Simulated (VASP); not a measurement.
NbRh: single point with PBEsol

Crystal: NbRh.

```xyz
2
Lattice="2.8277 0.0000 0.0000 0.0000 2.8277 0.0000 0.0000 0.0000 3.8338" Properties=species:S:1:pos:R:3 pbc="T T T"
Nb    0.0000    0.0000    0.0000
Rh    1.4139    1.4139    1.9169
```

```yaml
Program: VASP 6.6.1
Task: single point
Functional: PBEsol
Potentials_or_basis: VASP PAW PBE potentials, release 64 (Nb_sv, Rh_pv)
Cutoff: 520 eV
k_mesh: 14 × 14 × 11
Occupations: fermi-dirac, width 0.05 eV
Spin: no spin polarisation
Dipole_correction: no
Further_INCAR_settings: ALGO = Normal; EDIFF = 1e-06; NBANDS = 21
```

| Item | Value |
| --- | --- |
| Pressure | -0.3 GPa |
| Band gap on the k mesh | zero (band 14 reaches 15.47 eV, above the bottom of band 15 at 10.63 eV) |

Levels at points of the mesh, in eV from the Fermi level:
| k point | band 10 | band 11 | band 12 | band 13 | band 14 | band 15 | band 16 | band 17 | band 18 | band 19 |
| --- | --- | --- | --- | --- | --- | --- | --- | --- | --- | --- |
| (0.00, 0.00, 0.00) | -5.02 | -2.24 | -2.24 | -1.01 | -0.61 | 1.15 | 4.22 | 4.22 | 4.32 | 4.49 |
| (0.50, 0.00, 0.00) | -3.08 | -2.98 | -1.78 | -1.67 | -1.46 | -1.27 | 1.28 | 2.68 | 2.88 | 7.34 |
| (0.50, 0.50, 0.00) | -4.95 | -4.95 | 0.62 | 1.42 | 3.45 | 3.45 | 3.70 | 3.70 | 3.94 | 6.18 |

It took 80 s on 1 thread of Intel Xeon 6975P-C, on a shared host, peak memory 0.26 GiB.

Caveat: the PAW data sets were made with another functional, which shifts forces and pressure a little.
